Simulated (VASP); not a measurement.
A convergence study with VASP on Co (space group no. 194 when undisturbed): a few settings are varied, all else stays as given below, so the limit is that of these other settings. One atom is moved off its site, so that forces are finite.

```xyz
2
Lattice="1.2613 -2.1846 0.0000 1.2613 2.1846 0.0000 0.0000 0.0000 4.0903" Properties=species:S:1:pos:R:3 pbc="T T T"
Co     1.2613     0.7282     1.0726
Co     1.2613    -0.7282     3.0678
```
Starting moments (μB, in the order of the record's atoms Co Co): 2.0 2.0.

These are LDA (Ceperley-Alder, Perdew-Zunger), VASP's LDA PAW potentials (set 64) (plane waves; VASP) values and carry that method's errors. The last row used: 300 eV cut-off, 15×15×8 Γ-centred mesh, Fermi-Dirac smearing of 0.10 eV, potentials Co.

```csv
setting,E (eV/atom),pressure (GPa),largest force (eV/Å),moment (μB per two-atom cell),irreducible k-points
NBANDS = 10,…,…,…,…,192
NBANDS = 11,-8.0028,-25.56,0.161,2.992,192
NBANDS = 12,-8.0201,-24.52,0.196,3.174,192
NBANDS = 13,-8.0201,…,0.196,3.174,192
NBANDS = 15,-8.0201,-24.54,0.196,3.174,192
NBANDS = 19,-8.0201,-24.54,0.196,3.174,192
NBANDS = 25,-8.0201,-24.52,0.196,3.174,192
NBANDS = 41,-8.0201,-24.52,0.196,3.174,192
```

Complete the blanks.

- NBANDS = 13, pressure (GPa): -24.53
- NBANDS = 10, E (eV/atom): -7.8924
- NBANDS = 10, pressure (GPa): -30.08
- NBANDS = 10, largest force (eV/Å): 0.175
- NBANDS = 10, moment (μB per two-atom cell): 1.923

VASP warned of too few bands at NBANDS = 10; NBANDS = 11; NBANDS = 12.

Left out are rungs that failed or repeat a setting and relaxations that didn't move; long series are thinned to 24 rows.

The structure is a typed Co crystal (space group no. 194). The cell was not relaxed at this level, it is distorted from the ideal structure. The spin order is the one that the start imposed; others were not tried in this run.
